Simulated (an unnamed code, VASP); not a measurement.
# NaVP: VASP beside the unnamed code

One calculation is typed for both programs; each brings its own data sets and cutoff. How far apart do they land? The cell is generated by rule, not measured, and may not be a known phase. The cell is taken from a series of VASP runs on this material, whose earlier steps may have relaxed, scaled or displaced it; both programs get it as it stands.

Method: plane waves, with VASP 6.6.1 beside it; band structure at HSE06, in the unnamed code.

### Step 1. The structure

Symmetry: P4/mmm, No. 123, tetragonal system. The conventional cell has a = 3.353 Å, b = 3.353 Å, c = 5.915 Å, α = 90.00°, β = 90.00°, γ = 90.00°. Nearest to Na lie 2 V at 2.96 Å. Nearest to V lie 4 P at 2.37 Å and 2 Na at 2.96 Å. P has 4 V at 2.37 Å nearest. Farther neighbours are not listed.

Coordinates:

```cif
data_structure
_symmetry_space_group_name_H-M 'P 1'
_symmetry_Int_Tables_number 1
_cell_length_a 3.3530
_cell_length_b 3.3530
_cell_length_c 5.9154
_cell_angle_alpha 90.000
_cell_angle_beta 90.000
_cell_angle_gamma 90.000
_cell_volume 66.50
loop_
_atom_site_label
_atom_site_type_symbol
_atom_site_fract_x
_atom_site_fract_y
_atom_site_fract_z
_atom_site_occupancy
Na1 Na 0.50000 0.50000 0.00000 1
V2 V 0.50000 0.50000 0.50000 1
P3 P 0.00000 0.00000 0.50000 1
```

### Step 2. VASP: band structure, HSE06

With cell and atoms fixed, the geometry can't cause a difference; cores, projectors, grids and the points listed under the comparison can.

Lines of VASP's logs that name or quote its potential files are left out.

The run reads the wave functions of an earlier VASP run, which isn't shown here.

The input, INCAR:

```
SYSTEM = NaVP
PREC = Accurate
ENCUT = 400
EDIFF = 1E-06
NELM = 100
ISMEAR = -1
SIGMA = 0.05
LREAL = .FALSE.
ALGO = Normal
LHFCALC = .TRUE.
AEXX = 0.25
GGA = PE
HFSCREEN = 0.2
LASPH = .TRUE.
NBANDS = 20
ISPIN = 2
MAGMOM = 0.016 2.092 -0.152
LMAXMIX = 4
PRECFOCK = Fast
LORBIT = 11
LWAVE = .FALSE.
LCHARG = .FALSE.
```

The input, POSCAR:

```
NaVP
1.0
    3.3529981911      0.0000000000      0.0000000000
    0.0000000000      3.3529981911      0.0000000000
    0.0000000000      0.0000000000      5.9153771581
Na V P
1 1 1
Direct
    0.5000000000      0.5000000000      0.0000000000
    0.5000000000      0.5000000000      0.5000000000
    0.0000000000      0.0000000000      0.5000000000
```

The input, KPOINTS:

```
Automatic mesh
0
Gamma
4 4 3
0 0 0
```

The input, KPOINTS_OPT:

```
Line mode
6
Line-mode
Reciprocal
  0.00000000   0.00000000   0.00000000 GAMMA
  0.00000000   0.50000000   0.00000000 X

  0.00000000   0.50000000   0.00000000 X
  0.50000000   0.50000000   0.00000000 M

  0.50000000   0.50000000   0.00000000 M
  0.00000000   0.00000000   0.00000000 GAMMA

  0.00000000   0.00000000   0.00000000 GAMMA
  0.00000000   0.00000000   0.50000000 Z

  0.00000000   0.00000000   0.50000000 Z
  0.00000000   0.50000000   0.50000000 R

  0.00000000   0.50000000   0.50000000 R
  0.50000000   0.50000000   0.50000000 A

  0.50000000   0.50000000   0.50000000 A
  0.00000000   0.00000000   0.50000000 Z

  0.00000000   0.50000000   0.00000000 X
  0.00000000   0.50000000   0.50000000 R

  0.50000000   0.50000000   0.00000000 M
  0.50000000   0.50000000   0.50000000 A
```

PAW data sets: Na_pv, V_sv and P (PBE family, release 64).

Launch:

```bash
> mpirun -np 1 vasp_std
```

Numbers of over 12 decimals in the logs are rounded to 6 here.

What it wrote:

```text
[banner, memory and clock lines left out]
running    1 mpi-ranks, on    1 nodes
 distrk:  each k-point on    1 cores,    1 groups
 distr:  one band on    1 cores,    1 groups

 POSCAR found type information on POSCAR NaV P
 POSCAR found :  3 types and       3 ions
 LDA part: xc-table for (Slater+PW92), standard interpolation
 found WAVECAR, reading the header
 POSCAR, INCAR and KPOINTS ok, starting setup
 FFT: planning ... GRIDC
 FFT: planning ... GRID_SOFT
 FFT: planning ... GRID
 reading WAVECAR
 the WAVECAR file was read successfully
 initial charge from wavefunction
 entering main loop
       N       E                     dE             d eps       ncg     rms          rms(c)
DAV:   1    -0.194498600958E+02   -0.19450E+02   -0.11815E+00  1048   0.681E+00    0.278E+00
DAV:   2    -0.195505903641E+02   -0.10073E+00   -0.34214E-01  1048   0.413E+00    0.177E+00
DAV:   3    -0.195964496198E+02   -0.45859E-01   -0.92590E-02  1056   0.238E+00    0.117E+00
DAV:   4    -0.196018478829E+02   -0.53983E-02   -0.21976E-02  1100   0.986E-01    0.762E-01
DAV:   5    -0.196002802187E+02    0.15677E-02   -0.39773E-03  1056   0.619E-01    0.384E-01
DAV:   6    -0.195998110634E+02    0.46916E-03   -0.64727E-04  1116   0.206E-01    0.223E-01
DAV:   7    -0.195996399387E+02    0.17112E-03   -0.27276E-04  1060   0.133E-01    0.140E-01
DAV:   8    -0.195995896214E+02    0.50317E-04   -0.52250E-05  1160   0.565E-02    0.785E-02
DAV:   9    -0.195995754223E+02    0.14199E-04   -0.19880E-05  1080   0.311E-02    0.443E-02
DAV:  10    -0.195995700193E+02    0.54030E-05   -0.39430E-06   884   0.154E-02    0.270E-02
DAV:  11    -0.195995686988E+02    0.13205E-05   -0.16967E-06   832   0.896E-03    0.163E-02
DAV:  12    -0.195995681587E+02    0.54007E-06   -0.42882E-07   612   0.481E-03
   1 F= -.19599568E+02 E0= -.19596662E+02  d E =-.581143E-02  mag=     2.3479
 Start KPOINTS_OPT (optional k-point list driver)
k-point batch [1-12\54]
       N       E                     dE             ncg
DAV:   1    -0.276408841397E+04   -0.93955E+04     1144
DAV:   2    -0.579781757138E+04   -0.30337E+04      976
DAV:   3    -0.596552826951E+04   -0.16771E+03     1104
DAV:   4    -0.597118139761E+04   -0.56531E+01     1084
DAV:   5    -0.597128867721E+04   -0.10728E+00     1108
DAV:   6    -0.597129158184E+04   -0.29046E-02     1216
DAV:   7    -0.597129167883E+04   -0.96991E-04     1144
DAV:   8    -0.597129168317E+04   -0.43404E-05     1100
DAV:   9    -0.597129168335E+04   -0.17469E-06      684
[...]
k-point batch [49-54\54]
       N       E                     dE             ncg
DAV:   1     0.279846578974E+04   -0.66235E+04      528
DAV:   2     0.120346297803E+04   -0.15950E+04      484
DAV:   3     0.111689964481E+04   -0.86563E+02      584
DAV:   4     0.111396723285E+04   -0.29324E+01      536
DAV:   5     0.111391696135E+04   -0.50272E-01      632
DAV:   6     0.111391583009E+04   -0.11313E-02      656
DAV:   7     0.111391579496E+04   -0.35125E-04      640
DAV:   8     0.111391579360E+04   -0.13677E-05      528
DAV:   9     0.111391579354E+04   -0.56092E-07      324
```

OUTCAR, selected parts (step 2):

```text
ion  position               nearest neighbor table
   1  0.500  0.500  0.000-
   2  0.500  0.500  0.500-   3 2.37   3 2.37   3 2.37   3 2.37
   3  0.000  0.000  0.500-   2 2.37   2 2.37   2 2.37   2 2.37

  LATTYP: Found a simple tetragonal cell.
 ALAT       =     3.3529981911
 C/A-ratio  =     1.7642052936

 Subroutine GETGRP returns: Found 16 space group operations
 (whereof 16 operations were pure point group operations)

The static configuration has the point symmetry D_4h.

 Found     12 irreducible k-points:

   k-points           NKPTS =     12   k-points in BZ     NKDIM =     48   number of bands    NBANDS=     20

   dimension x,y,z NGX =    24 NGY =   24 NGZ =   40
   dimension x,y,z NGXF=    48 NGYF=   48 NGZF=   80

   ENCUT  =  400.0 eV  29.40 Ry    5.42 a.u.   5.47  5.47  9.65*2*pi/ulx,y,z

   NELECT =      25.0000    total number of electrons

 k-points in reciprocal lattice and weights: Automatic mesh
   0.00000000  0.00000000  0.00000000       0.021
   0.25000000  0.00000000  0.00000000       0.083
   0.50000000  0.00000000  0.00000000       0.042
   0.25000000  0.25000000  0.00000000       0.083
   0.50000000  0.25000000  0.00000000       0.083
   0.50000000  0.50000000  0.00000000       0.021
   0.00000000  0.00000000  0.33333333       0.042
   0.25000000  0.00000000  0.33333333       0.167
   0.50000000  0.00000000  0.33333333       0.083
   0.25000000  0.25000000  0.33333333       0.167
   0.50000000  0.25000000  0.33333333       0.167
   0.50000000  0.50000000  0.33333333       0.042

  exchange ACFDT corr.  =         0.00000000  see jH, gK, PRB 81, 115126

 average (electrostatic) potential at core
       1 -40.5592       2 -69.6263       3 -80.5749

 E-fermi :   4.4794

 spin component 1
 k-point     1 :       0.0000    0.0000    0.0000
  band No.  band energies     occupation
    ...
     12       2.7754      1.00000
     13       2.7754      1.00000
     14       3.3384      1.00000
     15       4.0857      0.99962
     16       4.0857      0.99962
     17       5.3151      0.00000
     18      10.7201      0.00000
     19      10.9406      0.00000
     20      13.6113      0.00000

 k-point     2 :       0.2500    0.0000    0.0000
  band No.  band energies     occupation
    ...
     10      -0.0099      1.00000
     11       1.0871      1.00000
     12       1.4102      1.00000
     13       2.8930      1.00000
     14       3.6334      1.00000
     15       4.7800      0.00244
     16       5.7478      0.00000
     17       7.6236      0.00000
     18       9.3414      0.00000
     19      10.7052      0.00000
    ...

 k-point     3 :       0.5000    0.0000    0.0000
  band No.  band energies     occupation
    ...
      9      -2.5761      1.00000
     10      -0.1644      1.00000
     11       0.1911      1.00000
     12       2.1690      1.00000
     13       3.0109      1.00000
     14       5.8560      0.00000
     15       6.0809      0.00000
     16       6.0917      0.00000
     17       6.2433      0.00000
     18       8.5705      0.00000
    ...

 k-point     4 :       0.2500    0.2500    0.0000
  band No.  band energies     occupation
    ...
      9      -0.7235      1.00000
     10       0.2933      1.00000
     11       0.4246      1.00000
     12       1.8942      1.00000
     13       2.2377      1.00000
     14       4.6675      0.02268
     15       5.8261      0.00000
     16       6.3354      0.00000
     17       6.3450      0.00000
     18       8.6835      0.00000
    ...

 k-point     5 :       0.5000    0.2500    0.0000
  band No.  band energies     occupation
    ...
      9      -1.5938      1.00000
     10      -0.0262      1.00000
     11       0.5025      1.00000
     12       2.2204      1.00000
     13       2.4459      1.00000
     14       5.3765      0.00000
     15       6.2351      0.00000
     16       6.9562      0.00000
     17       7.4497      0.00000
     18       7.9291      0.00000
    ...

 k-point     6 :       0.5000    0.5000    0.0000
  band No.  band energies     occupation
    ...
     10      -0.1970      1.00000
     11       1.7180      1.00000
     12       1.7180      1.00000
     13       2.7363      1.00000
     14       3.8054      1.00000
     15       6.3737      0.00000
     16       6.6247      0.00000
     17       6.6363      0.00000
     18       9.4040      0.00000
     19       9.4040      0.00000
    ...

  energy-cutoff  :      400.00
  volume of cell :       66.50
      direct lattice vectors                 reciprocal lattice vectors
     3.352998191  0.000000000  0.000000000     0.298240543  0.000000000  0.000000000
     0.000000000  3.352998191  0.000000000     0.000000000  0.298240543  0.000000000
     0.000000000  0.000000000  5.915377158     0.000000000  0.000000000  0.169050928

 POSITION                                       TOTAL-FORCE (eV/Angst)
 -----------------------------------------------------------------------------------
      1.67650      1.67650      0.00000         0.000000      0.000000      0.000000
      1.67650      1.67650      2.95769         0.000000      0.000000      0.000000
      0.00000      0.00000      2.95769         0.000000      0.000000      0.000000
 -----------------------------------------------------------------------------------
    total drift:                               -0.000002      0.000002      0.000001

  FREE ENERGIE OF THE ION-ELECTRON SYSTEM (eV)
  ---------------------------------------------------
  free  energy   TOTEN  =       -19.5995681587 eV

  energy  without entropy=      -19.5937567262  energy(sigma->0) =      -19.59666244

 total charge
# of ion       s       p       d       tot
------------------------------------------
    1        0.089   5.975   0.000   6.064
    2        2.216   6.179   3.147  11.541
    3        1.036   1.549   0.000   2.586
--------------------------------------------------
tot          3.341  13.703   3.147  20.191

 magnetization (x)
# of ion       s       p       d       tot
------------------------------------------
    1        0.009   0.009   0.000   0.017
    2        0.032   0.020   2.164   2.216
    3       -0.026  -0.172   0.000  -0.198
--------------------------------------------------
tot          0.015  -0.144   2.164   2.036

[... 6 further parts left out ...]
```

[end of part 1 of 2]

[Lines on the potential files, build, host, timing and source positions are cut from VASP's logs without a mark.]

[Logs are printed without paths, hosts, clocks, repeated set-up lines and the standing remarks that a program may print on its own settings, such as how far it seeks lower states.]

[Hosts, paths, dates, database ids (printed as entryN), source tags and the programs' standing remarks are cut or masked in the printed files.]
